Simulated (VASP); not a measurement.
Level of theory: PBE GGA, VASP's PBE PAW potentials (set 64) (plane waves; VASP).

VASP ran on this input.

### POSCAR
```
ZnSe
1.0
  0.0000000000   2.8112644500   2.8112644500
  2.8112644500   0.0000000000   2.8112644500
  2.8112644500   2.8112644500   0.0000000000
Zn Se
1 1
Direct
  1.0000000000   0.0000000000   1.0000000000
  0.2500000000   0.2500000000   0.2500000000
```

File KPOINTS:
```
Automatic mesh
0
Gamma
6 6 6
0 0 0
```

### INCAR
```
SYSTEM = ZnSe
PREC = Accurate; ENCUT = 520; LREAL = .False.
LASPH = .True.
EDIFF = 1E-6; NELM = 100; ALGO = Normal
LMAXMIX = 4
ISMEAR = 0; SIGMA = 0.05
GGA = PE
LWAVE = .True.; LCHARG = .False.
```

POTCAR, in this order: Zn Se (PBE.64 set). Program: vasp_std.

**Question.** What does the run give for the energy per atom (σ→0), pressure, band gap (on the k-mesh)?

**Answer.** 
The energy per atom (σ→0) is -2.997 eV/atom, the band gap (on the k-mesh) is 1.39 eV and the pressure is 4.07 GPa.

File OSZICAR:
```
...
DAV:   7    -0.599289342832E+01    0.17895E-01   -0.20374E-01   451   0.455E+00    0.162E+00
DAV:   8    -0.599307319606E+01   -0.17977E-03   -0.43952E-03   519   0.707E-01    0.488E-01
DAV:   9    -0.599330421994E+01   -0.23102E-03   -0.11572E-03   446   0.312E-01    0.679E-02
DAV:  10    -0.599339383985E+01   -0.89620E-04   -0.15831E-04   497   0.123E-01    0.192E-02
DAV:  11    -0.599340454384E+01   -0.10704E-04   -0.35035E-05   467   0.658E-02    0.612E-03
DAV:  12    -0.599340584186E+01   -0.12980E-05   -0.44287E-06   496   0.187E-02    0.418E-03
DAV:  13    -0.599340582619E+01    0.15673E-07   -0.58765E-07   313   0.783E-03
   1 F= -.59934058E+01 E0= -.59934058E+01  d E =-.144805E-16
```

The compound is ZnSe in the zinc blende structure. The cell was held fixed at a = 5.62 Å and is not relaxed at this level: the positive pressure shows that it is compressed against PBE's own equilibrium, and the gap belongs to this compressed cell.
